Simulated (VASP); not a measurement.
PbSe (rock salt), at 0.96 of the tabulated volume:

```
CELL_PARAMETERS angstrom
      0.00000     3.01864     3.01864
      3.01864     0.00000     3.01864
      3.01864     3.01864     0.00000
ATOMIC_POSITIONS crystal
  Pb 0.00000 0.00000 0.00000
  Se 0.50000 0.50000 0.50000
```

The lowest empty band near L, direction along the valley's axis, from PBE with spin-orbit coupling in VASP (PAW); its two spin partners are averaged. The gap over the points computed is 0.24 eV, and the next band on that side lies 1.25 eV away at the edge. At this level the two band edges at L are in inverted order, unlike in real PbSe at ambient pressure, so the gap and the mass are not those of the real material.

Settings: 400 eV cut-off, 9×9×9 Γ-centred mesh, Gaussian smearing of 0.050 eV, potentials Pb_d Se.

| distance from the edge in k (1/Å) | distance in energy (meV) |
|---|---|
| 0.012 | 3.1 |
| 0.018 | 7.0 |
| 0.025 | 13.2 |
| 0.035 | 24.9 |
| 0.050 | 47.7 |
| 0.070 | 85.4 |

Fit E(1 + αE) = ħ²k²/2m* (ħ²/2m0 = 3.810 eV Å²) and predict the row at 0.095 1/Å.

Least squares on the energies gives the electron mass m* = 0.175 m0 and α = 2.95 per eV, and so 139.5 meV. The run gave 140.9 meV, +1.4 meV from the fit.

Left out are points under 3 meV from the edge, since the levels carry 0.1 meV, and points farther than half the way to the next band.

The compound is PbSe in the rock salt structure. The cell was not relaxed at this level.
